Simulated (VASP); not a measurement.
# BaCSeO2 (Cm) in VASP: single point with PBE

Aim: the single point of BaCSeO2 with PBE.

Everything below comes from runs of VASP 6.6.1. Logs are shortened: lines on timing, memory, paths and dates and some standing lists are left out, and cuts for length are marked.

### Step 1. The cell of the first run

It takes space group Cm (No. 8, monoclinic). Conventional cell: a = 6.328 Å, b = 5.996 Å, c = 5.470 Å, α = 90.00°, β = 99.07°, γ = 90.00°. Within 3.6 Å of Ba (site symmetry m) lie 4 O at 2.70 to 2.78 Å and 1 C at 3.03 Å and 4 Se at 3.28 to 3.46 Å. Within 1.7 Å of C (site symmetry m) lie 2 O at 1.26 Å. Within 1.7 Å of O (site symmetry 1) lie 1 C at 1.26 Å. Se (site symmetry m) has 1 C at 1.95 Å within 2.6 Å.

### Step 2. Single point, PBE

INCAR

```
SYSTEM = BaCSeO2
ALGO = Normal
EDIFF = 1E-6
ENCUT = 520
GGA = PE
ISIF = 2
ISMEAR = 0
LASPH = .True.
LCHARG = .False.
LREAL = .False.
LWAVE = .False.
NBANDS = 24
NELM = 60
PREC = Accurate
SIGMA = 0.01
```

KPOINTS

```
k-points
0
Gamma
  6 6 4
  0 0 0
```

POSCAR

```
BaCSeO2
1.0
    4.3590067010      0.0000000000      0.0000000000
    0.2344418370      4.3526976050      0.0000000000
   -0.6257437760     -0.5929474140      5.4015498910
Ba C O Se
1 1 2 1
Direct
    0.0614711346      0.0614711346      0.0770575528
    0.4539062597      0.4539062597      0.4726134212
    0.6061577336      0.2336824104      0.3653418302
    0.2336824104      0.6061577336      0.3653418302
    0.5327834418      0.5327834418      0.8316443856
```

Potentials or basis: VASP PAW PBE potentials, release 64 (Ba_sv, C, O, Se).

Launch:

```
> cat potpaw_PBE.64/Ba_sv/POTCAR potpaw_PBE.64/C/POTCAR potpaw_PBE.64/O/POTCAR potpaw_PBE.64/Se/POTCAR > POTCAR
> mpirun -np 1 vasp_std > vasp.out
```

OUTCAR:

```text
SYSTEM = BaCSeO2
   EDIFF = 1E-6
   ENCUT = 520
   GGA = PE
   ISIF = 2
   ISMEAR = 0
   LASPH = .True.
   LREAL = .False.
   NELM = 60
   PREC = Accurate

 ion  position               nearest neighbor table
   1  0.061  0.061  0.077-   4 2.70   3 2.70   4 2.78   3 2.78   2 3.03   5 3.28   5 3.28   5 3.40
                             5 3.46
   2  0.454  0.454  0.473-   4 1.26   3 1.26   5 1.95   1 3.03
   3  0.606  0.234  0.365-   2 1.26   1 2.70   1 2.78
   4  0.234  0.606  0.365-   2 1.26   1 2.70   1 2.78
   5  0.533  0.533  0.832-   2 1.95   1 3.28   1 3.28   1 3.40   1 3.46

  LATTYP: Found a base centered monoclinic cell.
 ALAT       =     6.3281708188
 B/A-ratio  =     0.9475881942
 C/A-ratio  =     0.8643741148
 COS(beta)  =    -0.1575998974

  Lattice vectors:

 A1 = (   4.3590067010,   0.0000000000,   0.0000000000)
 A2 = (   0.2344418370,   4.3526976050,   0.0000000000)
 A3 = (  -0.6257437760,  -0.5929474140,   5.4015498910)

Analysis of symmetry for initial positions (statically):
=====================================================================
 Subroutine PRICEL returns:
 Original cell was already a primitive cell.

 Routine SETGRP: Setting up the symmetry group for a
 base centered monoclinic supercell.

 Subroutine GETGRP returns: Found  2 space group operations
 (whereof  2 operations were pure point group operations)
 out of a pool of  4 trial point group operations.

The static configuration has the point symmetry C_1h.

Analysis of symmetry for dynamics (positions and initial velocities):
=====================================================================
 Subroutine PRICEL returns:
 Original cell was already a primitive cell.

 Routine SETGRP: Setting up the symmetry group for a
 base centered monoclinic supercell.

 Subroutine GETGRP returns: Found  2 space group operations
 (whereof  2 operations were pure point group operations)
 out of a pool of  4 trial point group operations.

The dynamic configuration has the point symmetry C_1h.

 Subroutine INISYM returns: Found  2 space group operations
 (whereof  2 operations are pure point group operations),
 and found     1 'primitive' translations

----------------------------------------------------------------------------------------

                                     Primitive cell

  volume of cell :     102.4860

  direct lattice vectors                    reciprocal lattice vectors
     4.359006701  0.000000000  0.000000000     0.229410063 -0.012356318  0.025219664
     0.234441837  4.352697605  0.000000000     0.000000000  0.229742585  0.025219664
    -0.625743776 -0.592947414  5.401549891     0.000000000  0.000000000  0.185132049

  length of vectors
     4.359006701  4.359006701  5.469907050     0.231122666  0.231122666  0.185132049

  position of ions in fractional coordinates (direct lattice)
     0.061471135  0.061471135  0.077057553
     0.453906260  0.453906260  0.472613421
     0.606157734  0.233682410  0.365341830
     0.233682410  0.606157734  0.365341830
     0.532783442  0.532783442  0.831644386

  ion indices of the primitive-cell ions
   primitive index   ion index
                 1           1
                 2           2
                 3           3
                 4           4
                 5           5

----------------------------------------------------------------------------------------

 KPOINTS: k-points

Automatic generation of k-mesh.
 Grid dimensions read from file:
 generate k-points for:    6    6    4

 Generating k-lattice:

  Cartesian coordinates                     Fractional coordinates (reciprocal lattice)
     0.038235010 -0.002059386  0.004203277     0.166666667  0.000000000 -0.000000000
     0.000000000  0.038290431  0.004203277     0.000000000  0.166666667 -0.000000000
     0.000000000  0.000000000  0.046283012     0.000000000  0.000000000  0.250000000

  Length of vectors
     0.038520444  0.038520444  0.046283012

  Shift w.r.t. Gamma in fractional coordinates (k-lattice)
     0.000000000  0.000000000  0.000000000

 Subroutine IBZKPT returns following result:
 ===========================================

 Found     47 irreducible k-points:

 Following reciprocal coordinates:
            Coordinates               Weight
  0.000000  0.000000  0.000000      1.000000
  0.166667  0.000000  0.000000      4.000000
  0.333333 -0.000000  0.000000      4.000000
  0.500000 -0.000000  0.000000      2.000000
  0.166667  0.166667  0.000000      2.000000
  0.333333  0.166667  0.000000      4.000000
[... 16 lines left out ...]
 -0.333333  0.166667  0.250000      4.000000
 -0.166667  0.166667  0.250000      4.000000
 [... further k-points ...]
   k-points           NKPTS =     47   k-points in BZ     NKDIM =     47   number of bands    NBANDS=     24
   number of dos      NEDOS =    301   number of ions     NIONS =      5
   total plane-waves  NPLWV =  43008
   dimension x,y,z NGX =    32 NGY =   32 NGZ =   42
   dimension x,y,z NGXF=    64 NGYF=   64 NGZF=   84
   ions per type =               1   1   2   1
   NGX,Y,Z   is equivalent  to a cutoff of  12.20, 12.20, 12.76 a.u.
   NGXF,Y,Z  is equivalent  to a cutoff of  24.41, 24.41, 25.53 a.u.
 SYSTEM =  BaCSeO2
   PREC   = accura    normal or accurate (medium, high low for compatibility)
   ISTART =      0    job   : 0-new  1-cont  2-samecut
   ICHARG =      2    charge: 1-file 2-atom 10-const
   ISPIN  =      1    spin polarized calculation?
   LNONCOLLINEAR =      F non collinear calculations
   LSORBIT =      F    spin-orbit coupling
   LASPH  =      T    aspherical Exc in radial PAW
   ENCUT  =  520.0 eV  38.22 Ry    6.18 a.u.   8.10  8.10 10.17*2*pi/ulx,y,z
   NELM   =     60;   NELMIN=  2; NELMDL= -5     # of ELM steps
   EDIFF  = 0.1E-05   stopping-criterion for ELM
   LREAL  =      F    real-space projection
   EDIFFG = 0.1E-04   stopping-criterion for IOM
   NSW    =      0    number of steps for IOM
   IBRION =     -1    ionic relax: 0-MD 1-quasi-New 2-CG
   NFREE  =      0    steps in history (QN), initial steepest desc. (CG)
   ISIF   =      2    stress and relaxation
   ISYM   =      2    0-nonsym 1-usesym 2-fastsym
   POTIM  = 0.5000    time-step for ionic-motion
   TEBEG  =    0.0;   TEEND  =   0.0 temperature during run
   PSTRESS=    0.0 pullay stress
   NELECT =      32.0000    total number of electrons
   NUPDOWN=      -1.0000    fix difference up-down
   EMIN   =  10.00;   EMAX   =-10.00  energy-range for DOS
   EFERMI =   0.00;   METHOD = LEGACY
   ISMEAR =     0;   SIGMA  =   0.01  broadening in eV -4-tet -1-fermi 0-gaus
   EFERMI_NEDOS =   21; number of points for ismear=-14 and -15
   IALGO  =     38    algorithm
   IMIX   =      4    mixing-type and parameters
     AMIX     =   0.40;   BMIX     =  1.00
     AMIX_MAG =   1.60;   BMIX_MAG =  1.00
  volume/ion in A,a.u.               =      20.50       138.32
  Fermi-wavevector in a.u.,A,eV,Ry     =   1.110632  2.098789 16.782820  1.233502
  Thomas-Fermi vector in A             =   2.247185
   LORBIT       =      0    0 simple, 1 ext, 2 COOP (PROOUT), +10 PAW based schemes
   GGA     = PE    functional components
   LHFCALC =     F    Hartree Fock is set to
   AEXX    =    0.0000 exact exchange contribution
   IVDW    =     0    specifies the selected vdW correction
   LEPSILON=     F    determine dielectric tensor
   LRPA    =     F    only Hartree local field effects (RPA)
 non-spin polarized calculation
 Gauss-broadening in eV      SIGMA  =   0.01
  energy-cutoff  :      520.00
  volume of cell :      102.49
 maximum number of plane-waves:      2773
   NGX = 17   NGY = 17   NGZ = 21

 number of electron      31.9999989 magnetization

 Free energy of the ion-electron system (eV)
  ---------------------------------------------------
  ext. energy  EPLUGINS =         0.00000000
  ---------------------------------------------------
  free energy    TOTEN  =       -32.54517565 eV

  energy without entropy =      -32.54517565  energy(sigma->0) =      -32.54517565

 E-fermi :   1.4171     XC(G=0):  -8.6280

 val. band max:        1.3525153117   @ k =   0.0000   0.0000   0.5000
 cond. band min:       4.3618781963   @ k =   0.0000   0.0000   0.0000
 fundamental gap:      3.0093628846
 Fermi energy:         1.4170694646

 k-point     1 :       0.0000    0.0000    0.0000
  band No.  band energies     occupation
      1     -25.1254      2.00000
      2     -20.8588      2.00000
      3     -18.4387      2.00000
      4     -11.3785      2.00000
      5     -10.3099      2.00000
      6     -10.2555      2.00000
[... 16 lines left out ...]
     23       8.3378      0.00000
     24       8.8401      0.00000

 k-point     2 :       0.1667    0.0000    0.0000
  band No.  band energies     occupation
      1     -25.1160      2.00000
      2     -20.8599      2.00000
      3     -18.4502      2.00000
      4     -11.3355      2.00000
      5     -10.4087      2.00000
      6     -10.2623      2.00000
[... 16 lines left out ...]
     23       8.5554      0.00000
     24       9.2938      0.00000

 k-point     3 :       0.3333   -0.0000    0.0000
  band No.  band energies     occupation
      1     -25.0970      2.00000
      2     -20.8626      2.00000
      3     -18.4729      2.00000
      4     -11.2564      2.00000
      5     -10.5256      2.00000
      6     -10.2657      2.00000
[... 16 lines left out ...]
     23       8.4985      0.00000
     24       9.1688      0.00000

 k-point     4 :       0.5000   -0.0000    0.0000
  band No.  band energies     occupation
      1     -25.0874      2.00000
      2     -20.8641      2.00000
      3     -18.4843      2.00000
      4     -11.2301      2.00000
      5     -10.4682      2.00000
      6     -10.3599      2.00000
[... 16 lines left out ...]
     23       8.2851      0.00000
     24       9.1114      0.00000

 k-point     5 :       0.1667    0.1667    0.0000
  band No.  band energies     occupation
      1     -25.1074      2.00000
      2     -20.8572      2.00000
      3     -18.4655      2.00000
      4     -11.2952      2.00000
      5     -10.3792      2.00000
      6     -10.3234      2.00000
[... 16 lines left out ...]
     23       8.6894      0.00000
     24       8.9391      0.00000

 k-point     6 :       0.3333    0.1667    0.0000
  band No.  band energies     occupation
      1     -25.0890      2.00000
      2     -20.8571      2.00000
      3     -18.4901      2.00000
      4     -11.2122      2.00000
      5     -10.5140      2.00000
      6     -10.3407      2.00000
[... 16 lines left out ...]
     23       8.5114      0.00000
     24       9.2139      0.00000
[... 379 lines left out ...]
 k-point    21 :       0.3333    0.1667    0.2500
  band No.  band energies     occupation
      1     -25.0880      2.00000
      2     -20.8568      2.00000
      3     -18.4899      2.00000
      4     -11.4079      2.00000
      5     -10.4573      2.00000
      6     -10.3305      2.00000
[... 16 lines left out ...]
     23       8.8682      0.00000
     24       9.2177      0.00000

 k-point    22 :       0.5000    0.1667    0.2500
  band No.  band energies     occupation
      1     -25.0786      2.00000
      2     -20.8574      2.00000
      3     -18.4997      2.00000
      4     -11.4953      2.00000
      5     -10.4471      2.00000
      6     -10.3261      2.00000
[... 16 lines left out ...]
     23       8.7331      0.00000
     24       9.8736      0.00000

 k-point    23 :      -0.3333    0.1667    0.2500
  band No.  band energies     occupation
      1     -25.0873      2.00000
      2     -20.8601      2.00000
      3     -18.4847      2.00000
      4     -11.4797      2.00000
      5     -10.4226      2.00000
      6     -10.3593      2.00000
[... 16 lines left out ...]
     23       8.4720      0.00000
     24       8.9356      0.00000

 k-point    24 :      -0.1667    0.1667    0.2500
  band No.  band energies     occupation
      1     -25.1053      2.00000
      2     -20.8625      2.00000
      3     -18.4601      2.00000
      4     -11.3857      2.00000
      5     -10.4202      2.00000
      6     -10.3517      2.00000
[... 16 lines left out ...]
     23       8.1557      0.00000
     24       8.8745      0.00000

 [... further k-points ...]
[... 5 lines left out ...]
  --------------------------------------------------------------------------------------
  -------------------------------------------------------------------------------------
  Total        2.2088648      2.2721220      2.2223954     -0.5872238      0.1631963      0.1722224
  in kB       34.5314875     35.5203966     34.7430129     -9.1801500      2.5512710      2.6923762
  external PRESSURE =      34.9316323 kB  Pullay stress =       0.0000000 kB

 VOLUME and BASIS-vectors are now :
 -----------------------------------------------------------------------------
  energy-cutoff  :      520.00
  volume of cell :      102.49
      direct lattice vectors                 reciprocal lattice vectors
     4.359006701  0.000000000  0.000000000     0.229410063 -0.012356318  0.025219664
     0.234441837  4.352697605  0.000000000     0.000000000  0.229742585  0.025219664
    -0.625743776 -0.592947414  5.401549891     0.000000000  0.000000000  0.185132049

 POSITION                                       TOTAL-FORCE (eV/Angst)
 -----------------------------------------------------------------------------------
      0.23415      0.22187      0.41623        -0.054979     -0.052098     -0.228873
      1.78926      1.69548      2.55284         0.084898      0.080448      0.421559
      2.46842      0.80052      1.97341         0.297676     -0.366427     -0.117291
      0.93212      2.42179      1.97341        -0.349887      0.316953     -0.117291
      1.92692      1.82592      4.49217         0.022292      0.021123      0.041897
 -----------------------------------------------------------------------------------
    total drift:                               -0.000514     -0.000487      0.000998

  FREE ENERGIE OF THE ION-ELECTRON SYSTEM (eV)
  ---------------------------------------------------
  free  energy   TOTEN  =       -32.5451756461 eV

  energy  without entropy=      -32.5451756461  energy(sigma->0) =      -32.54517565
```

It took 37 s on 1 thread of Intel Xeon 6975P-C (Granite Rapids), shared host; peak memory 0.29 GiB.

What came out:

* Free energy: -32.5452 eV
* Pressure: 3.5 GPa
* Largest force: 0.486 eV/Å
* Band gap on the k mesh: 3.01 eV (least direct gap 3.28 eV)

Forces on the atoms (eV/Å):
```
Ba  -0.055 -0.052 -0.229
C    0.085  0.080  0.422
O    0.298 -0.366 -0.117
O   -0.350  0.317 -0.117
Se   0.022  0.021  0.042
```

Stress tensor (GPa, compression positive):
```
 3.45 -0.92  0.27
-0.92  3.55  0.26
 0.27  0.26  3.47
```

Caveat: the cell stands under pressure; spin-orbit coupling is left out, which moves the levels of the heavy elements. A k mesh can miss the band edges.
